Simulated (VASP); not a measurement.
OSZICAR of a VASP run on Al35ZrN35:

### OSZICAR
```
...
RMM:   3    -0.513277443205E+03    0.47462E-04   -0.16056E-03   877   0.793E-02    0.555E-02
RMM:   4    -0.513277488599E+03   -0.45394E-04   -0.38518E-04   996   0.360E-02    0.314E-02
RMM:   5    -0.513277497217E+03   -0.86181E-05   -0.95970E-05   782   0.160E-02
   4 F= -.51327750E+03 E0= -.51327735E+03  d E =-.245511E+01  mag=     3.0000
       N       E                     dE             d eps       ncg     rms          rms(c)
DAV:   1    -0.513277979147E+03   -0.49055E-03   -0.25398E-01   800   0.119E+00    0.251E-01
RMM:   2    -0.513278247435E+03   -0.26829E-03   -0.43720E-03   811   0.143E-01    0.143E-01
RMM:   3    -0.513278226545E+03    0.20890E-04   -0.89161E-04   894   0.596E-02    0.428E-02
RMM:   4    -0.513278253915E+03   -0.27370E-04   -0.23130E-04   954   0.271E-02    0.235E-02
RMM:   5    -0.513278257871E+03   -0.39568E-05   -0.49985E-05   652   0.121E-02
   5 F= -.51327826E+03 E0= -.51327819E+03  d E =-.245587E+01  mag=     3.0000
       N       E                     dE             d eps       ncg     rms          rms(c)
DAV:   1    -0.513455004831E+03   -0.17675E+00   -0.61637E+01   736   0.197E+01    0.202E+00
RMM:   2    -0.513556705214E+03   -0.10170E+00   -0.14203E+00   756   0.271E+00    0.126E+00
RMM:   3    -0.513556033774E+03    0.67144E-03   -0.18026E-01   830   0.918E-01    0.741E-01
RMM:   4    -0.513554418127E+03    0.16156E-02   -0.49596E-02   852   0.454E-01    0.305E-01
RMM:   5    -0.513555674884E+03   -0.12568E-02   -0.12175E-02  1049   0.202E-01    0.164E-01
RMM:   6    -0.513555861805E+03   -0.18692E-03   -0.34217E-03  1068   0.921E-02    0.922E-02
RMM:   7    -0.513555960959E+03   -0.99154E-04   -0.97771E-04  1143   0.460E-02    0.370E-02
RMM:   8    -0.513555983976E+03   -0.23017E-04   -0.33886E-04   998   0.254E-02    0.196E-02
RMM:   9    -0.513555993300E+03   -0.93236E-05   -0.10825E-04   785   0.147E-02    0.836E-03
RMM:  10    -0.513555996138E+03   -0.28385E-05   -0.37490E-05   646   0.961E-03
   6 F= -.51355600E+03 E0= -.51355600E+03  d E =-.277738E+00  mag=     3.0000
       N       E                     dE             d eps       ncg     rms          rms(c)
DAV:   1    -0.513556003994E+03   -0.10695E-04   -0.10362E-03   752   0.788E-02    0.877E-03
RMM:   2    -0.513556006456E+03   -0.24621E-05   -0.31272E-05   569   0.133E-02    0.499E-03
RMM:   3    -0.513556006484E+03   -0.27701E-07   -0.55866E-06   447   0.542E-03    0.297E-03
RMM:   4    -0.513556006647E+03   -0.16325E-06   -0.47986E-06   395   0.361E-03
   7 F= -.51355601E+03 E0= -.51355601E+03  d E =-.277749E+00  mag=     3.0000
       N       E                     dE             d eps       ncg     rms          rms(c)
DAV:   1    -0.513609188563E+03   -0.53182E-01   -0.17493E+01   752   0.104E+01    0.756E-01
RMM:   2    -0.513633467886E+03   -0.24279E-01   -0.33671E-01   746   0.131E+00    0.365E-01
RMM:   3    -0.513634534602E+03   -0.10667E-02   -0.44453E-02   827   0.442E-01    0.241E-01
RMM:   4    -0.513634407084E+03    0.12752E-03   -0.97511E-03   869   0.194E-01    0.147E-01
RMM:   5    -0.513634577829E+03   -0.17075E-03   -0.23786E-03   964   0.906E-02    0.697E-02
RMM:   6    -0.513634625826E+03   -0.47997E-04   -0.53859E-04  1054   0.388E-02    0.415E-02
RMM:   7    -0.513634643854E+03   -0.18028E-04   -0.15179E-04   829   0.193E-02    0.159E-02
RMM:   8    -0.513634648016E+03   -0.41616E-05   -0.49759E-05   617   0.107E-02
   8 F= -.51363465E+03 E0= -.51363465E+03  d E =-.786414E-01  mag=     3.0000
       N       E                     dE             d eps       ncg     rms          rms(c)
DAV:   1    -0.513637440380E+03   -0.27965E-02   -0.20212E+00   768   0.354E+00    0.260E-01
RMM:   2    -0.513640157841E+03   -0.27175E-02   -0.37805E-02   745   0.445E-01    0.120E-01
RMM:   3    -0.513640253172E+03   -0.95331E-04   -0.49798E-03   831   0.150E-01    0.792E-02
RMM:   4    -0.513640254470E+03   -0.12972E-05   -0.12348E-03   882   0.673E-02    0.498E-02
RMM:   5    -0.513640277372E+03   -0.22902E-04   -0.29765E-04   979   0.316E-02    0.229E-02
RMM:   6    -0.513640283277E+03   -0.59057E-05   -0.71447E-05   661   0.140E-02
   9 F= -.51364028E+03 E0= -.51364028E+03  d E =-.842766E-01  mag=     3.0000
       N       E                     dE             d eps       ncg     rms          rms(c)
DAV:   1    -0.513657062599E+03   -0.16785E-01   -0.49868E+00   736   0.573E+00    0.440E-01
RMM:   2    -0.513662938642E+03   -0.58760E-02   -0.93228E-02   744   0.722E-01    0.209E-01
RMM:   3    -0.513662852657E+03    0.85986E-04   -0.13260E-02   815   0.251E-01    0.133E-01
RMM:   4    -0.513662761906E+03    0.90751E-04   -0.34522E-03   844   0.117E-01    0.772E-02
RMM:   5    -0.513662829401E+03   -0.67495E-04   -0.73375E-04   971   0.520E-02    0.385E-02
RMM:   6    -0.513662840530E+03   -0.11129E-04   -0.16356E-04   926   0.222E-02    0.230E-02
RMM:   7    -0.513662845476E+03   -0.49454E-05   -0.43441E-05   569   0.116E-02
  10 F= -.51366285E+03 E0= -.51366285E+03  d E =-.225622E-01  mag=     3.0000
       N       E                     dE             d eps       ncg     rms          rms(c)
DAV:   1    -0.513663069563E+03   -0.22903E-03   -0.84943E-02   864   0.746E-01    0.578E-02
RMM:   2    -0.513663168508E+03   -0.98945E-04   -0.15682E-03   765   0.941E-02    0.266E-02
RMM:   3    -0.513663170811E+03   -0.23035E-05   -0.25271E-04   842   0.337E-02    0.173E-02
RMM:   4    -0.513663170805E+03    0.64920E-08   -0.67223E-05   688   0.155E-02
  11 F= -.51366317E+03 E0= -.51366317E+03  d E =-.228875E-01  mag=     3.0000
       N       E                     dE             d eps       ncg     rms          rms(c)
DAV:   1    -0.513671500267E+03   -0.83295E-02   -0.24998E+00   736   0.414E+00    0.277E-01
RMM:   2    -0.513674084678E+03   -0.25844E-02   -0.39532E-02   742   0.475E-01    0.135E-01
RMM:   3    -0.513674054354E+03    0.30324E-04   -0.56321E-03   809   0.169E-01    0.881E-02
RMM:   4    -0.513673973153E+03    0.81201E-04   -0.14197E-03   821   0.786E-02    0.437E-02
RMM:   5    -0.513674002868E+03   -0.29716E-04   -0.31612E-04   965   0.347E-02    0.256E-02
RMM:   6    -0.513674006970E+03   -0.41018E-05   -0.69024E-05   705   0.154E-02
  12 F= -.51367401E+03 E0= -.51367401E+03  d E =-.108362E-01  mag=     3.0000
       N       E                     dE             d eps       ncg     rms          rms(c)
DAV:   1    -0.513674359870E+03   -0.35700E-03   -0.17509E-01   808   0.109E+00    0.737E-02
RMM:   2    -0.513674540533E+03   -0.18066E-03   -0.27662E-03   748   0.126E-01    0.360E-02
RMM:   3    -0.513674539176E+03    0.13571E-05   -0.40973E-04   825   0.454E-02    0.234E-02
RMM:   4    -0.513674535216E+03    0.39597E-05   -0.10580E-04   803   0.212E-02    0.123E-02
RMM:   5    -0.513674537009E+03   -0.17929E-05   -0.22125E-05   507   0.961E-03
  13 F= -.51367454E+03 E0= -.51367454E+03  d E =-.113662E-01  mag=     3.0000
       N       E                     dE             d eps       ncg     rms          rms(c)
DAV:   1    -0.513676875708E+03   -0.23405E-02   -0.11540E+00   736   0.280E+00    0.174E-01
RMM:   2    -0.513678030642E+03   -0.11549E-02   -0.18441E-02   736   0.319E-01    0.946E-02
RMM:   3    -0.513677946810E+03    0.83831E-04   -0.22250E-03   765   0.111E-01    0.592E-02
RMM:   4    -0.513677898869E+03    0.47941E-04   -0.67133E-04   783   0.543E-02    0.269E-02
RMM:   5    -0.513677913082E+03   -0.14213E-04   -0.13867E-04   899   0.234E-02    0.168E-02
RMM:   6    -0.513677914125E+03   -0.10424E-05   -0.22487E-05   501   0.945E-03
  14 F= -.51367791E+03 E0= -.51367791E+03  d E =-.337712E-02  mag=     3.0000
       N       E                     dE             d eps       ncg     rms          rms(c)
DAV:   1    -0.513677936480E+03   -0.23398E-04   -0.11943E-02   848   0.285E-01    0.182E-02
RMM:   2    -0.513677947757E+03   -0.11276E-04   -0.19239E-04   762   0.327E-02    0.994E-03
RMM:   3    -0.513677947141E+03    0.61608E-06   -0.29543E-05   517   0.121E-02    0.618E-03
RMM:   4    -0.513677946750E+03    0.39116E-06   -0.58844E-06   442   0.533E-03
  15 F= -.51367795E+03 E0= -.51367795E+03  d E =-.340974E-02  mag=     3.0000
       N       E                     dE             d eps       ncg     rms          rms(c)
DAV:   1    -0.513678683064E+03   -0.73592E-03   -0.26600E-01   752   0.134E+00    0.846E-02
RMM:   2    -0.513678965469E+03   -0.28240E-03   -0.43285E-03   736   0.153E-01    0.458E-02
RMM:   3    -0.513678947888E+03    0.17581E-04   -0.51922E-04   754   0.533E-02    0.295E-02
RMM:   4    -0.513678931538E+03    0.16349E-04   -0.17604E-04   741   0.276E-02    0.109E-02
RMM:   5    -0.513678934274E+03   -0.27361E-05   -0.30714E-05   507   0.112E-02
  16 F= -.51367893E+03 E0= -.51367893E+03  d E =-.987525E-03  mag=     3.0000
       N       E                     dE             d eps       ncg     rms          rms(c)
DAV:   1    -0.513678943203E+03   -0.11665E-04   -0.40782E-03   856   0.166E-01    0.111E-02
RMM:   2    -0.513678948390E+03   -0.51868E-05   -0.74069E-05   685   0.203E-02    0.695E-03
RMM:   3    -0.513678948203E+03    0.18665E-06   -0.94927E-06   431   0.721E-03    0.479E-03
RMM:   4    -0.513678947987E+03    0.21614E-06   -0.30824E-06   416   0.363E-03
  17 F= -.51367895E+03 E0= -.51367895E+03  d E =-.100124E-02  mag=     3.0000
       N       E                     dE             d eps       ncg     rms          rms(c)
DAV:   1    -0.513679312945E+03   -0.36474E-03   -0.12790E-01   736   0.921E-01    0.592E-02
RMM:   2    -0.513679442878E+03   -0.12993E-03   -0.19605E-03   736   0.102E-01    0.305E-02
RMM:   3    -0.513679439115E+03    0.37631E-05   -0.25698E-04   765   0.365E-02    0.194E-02
RMM:   4    -0.513679433696E+03    0.54187E-05   -0.72903E-05   711   0.179E-02
  18 F= -.51367943E+03 E0= -.51367943E+03  d E =-.485710E-03  mag=     3.0000
```

**Question.** Which electronic solver shows in the log?

**Answer.** Each ionic step opens with blocked Davidson (DAV) and goes on with RMM-DIIS (RMM). The INCAR had ALGO = Fast.

**Question.** How was spin treated?

**Answer.** Collinear spin (ISPIN = 2): the summary line carries one mag value, 3.00 μB in the cell.

**Question.** Can the final energy be trusted as converged?

**Answer.** The run converged. It stopped with EDIFF = 1E-5, NELM = 100, NSW = 70 and EDIFFG = -0.03 after 18 ionic steps (PBE GGA, plane waves, VASP's PBE PAW potentials (set 64)).  The cell is charged, with a uniform compensating background. The supercell is sampled at Γ alone, which is coarse: total energies, pressure and levels can be off, energies of defects by several tenths of an eV.

The cell is a supercell with a defect, built from AlN (wurtzite): Zr_Al-vac_N, charge -1. The total moment is imposed (NUPDOWN), so this need not be the lowest spin state.
